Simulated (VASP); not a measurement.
## Si: single point with HSE06

The system is Si.

```xyz
2
Lattice="-0.1404 2.7377 2.7377 2.7377 -0.1404 2.7377 2.7377 2.7377 -0.1404" Properties=species:S:1:pos:R:3 pbc="T T T"
Si   -0.0147   -0.0147   -0.0147
Si    1.3484    1.3484    1.3484
```

This cell differs from its parent crystal: epitaxial 111 strain +5.7%.

```yaml
Program: VASP 6.6.1
Task: single point
Functional: HSE06
Potentials_or_basis: VASP PAW PBE potentials, release 64 (Si)
Cutoff: 520 eV
k_mesh: 6 × 6 × 6
Occupations: gaussian, width 0.01 eV
Spin: no spin polarisation
```

| Quantity | Value |
| --- | --- |
| Pressure | -7.7 GPa |
| Largest force | 0.004 eV/Å |
| Band gap on the k mesh | 0.80 eV (least direct gap 2.24 eV) |

Forces in eV/Å, atoms in the order of the input:
```
Si   0.002  0.002  0.002
Si  -0.002 -0.002 -0.002
```

Stress tensor (GPa, compression positive):
```
-7.66  3.59  3.59
 3.59 -7.66  3.59
 3.59  3.59 -7.66
```

Levels at points of the mesh, in eV from the valence-band top:
| k point | band 1 | band 2 | band 3 | band 4 | band 5 | band 6 | band 7 | band 8 | band 9 |
| --- | --- | --- | --- | --- | --- | --- | --- | --- | --- |
| (0.00, 0.00, 0.00) | -12.88 | -0.42 | -0.42 | 0.00 | 2.24 | 2.70 | 2.70 | 4.20 | 8.17 |
| (0.50, 0.00, 0.00) | -10.67 | -7.54 | -1.43 | -1.27 | 1.79 | 3.73 | 4.29 | 8.33 | 10.61 |
| (0.50, 0.50, 0.00) | -8.76 | -8.48 | -3.43 | -2.82 | 0.82 | 1.54 | 9.84 | 10.28 | 11.31 |
| (0.50, 0.50, 0.50) | -10.10 | -7.49 | -1.87 | -1.87 | 0.80 | 3.56 | 3.56 | 7.63 | 11.58 |

Run time: 22 min on 1 thread of Intel(R) Xeon(R) Platinum 8375C CPU @ 2.90GHz (Ice Lake), with other jobs on the host, peak memory 0.28 GiB.

Caveat: the cell differs from its parent crystal (epitaxial 111 strain +5.7%); the cell stands under tension; the PAW data sets were made with another functional, which shifts forces and pressure a little. A k mesh can miss the band edges.
